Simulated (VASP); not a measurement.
Given:

```
KNbO3
1.0
    4.01297     0.00000     0.00000
    0.00000     4.01297     0.00000
    0.00000     0.00000     4.11029
K Nb O
1 1 3
Direct
  0.50000   0.50000   0.49995
  0.00000   0.00000   0.01492
  0.50000   0.00000   0.97414
  0.00000   0.50000   0.97414
  0.00000   0.00000   0.47165
```

All values below come from PBE GGA, VASP's PBE PAW potentials (set 64) (plane waves; VASP). Numerical set-up: 520 eV cut-off, 3×3×3 Monkhorst-Pack mesh, Gaussian smearing of 0.050 eV, potentials K_sv Nb_sv O.

**Question.** Give the force on each atom (eV/Å).

**Answer.** 
```
atom     Fx     Fy      Fz
----  -----  -----  ------
K1    0.000  0.000  -0.006
Nb2   0.000  0.000   0.779
O3    0.000  0.000  -0.131
O4    0.000  0.000  -0.131
O5    0.000  0.000  -0.509
```

**Question.** Give the stress tensor in GPa (positive for a compressed cell).

**Answer.** 
```
-0.73   0.00   0.00
 0.00  -0.73   0.00
 0.00   0.00   0.24
```
The pressure is its mean diagonal, -0.41 GPa.

The structure comes from a computed database's KNbO3 entry (P4mm); how it stands against other phases isn't given here. The cell was not relaxed at this level. The k-mesh is coarse (spacing up to 0.52 per Å, 2π included), so the numbers may not be converged in it. The run is one of a series of settings (KPOINTS 3×3×3 Monkhorst-Pack mesh against the base run), some of them coarse on purpose.
